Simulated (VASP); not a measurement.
Energy against volume of Sn (diamond). These are PBE GGA with D3 dispersion (Becke-Johnson damping), VASP's PBE PAW potentials (set 64) (plane waves; VASP) values and carry that method's errors. Numerical set-up: 520 eV cut-off, 10×10×10 Γ-centred mesh, first-order Methfessel-Paxton smearing of 0.10 eV, potentials Sn_d.

```json
[
 {"V (Å³/atom)": "33.319", "E (eV/atom)": "-4.11571"},
 {"V (Å³/atom)": "34.382", "E (eV/atom)": "-4.12951"},
 {"V (Å³/atom)": "35.446", "E (eV/atom)": "-4.13384"},
 {"V (Å³/atom)": "36.509", "E (eV/atom)": "-4.13049"}
]
```

Q: Fit these four points and predict the energy of the run at 37.572 Å³/atom.

A: A cubic in V^(−2/3), the third-order Birch-Murnaghan form, passes through the four points with V0 = 35.48 Å³/atom and B0 = 38 GPa, and gives -4.1209 eV/atom there. The run gave -4.1208 eV/atom, +0.1 meV/atom from the fit; all five points give B0 = 38 GPa.

The compound is Sn in the diamond structure, grey tin, stable below 13 °C. It was relaxed first.
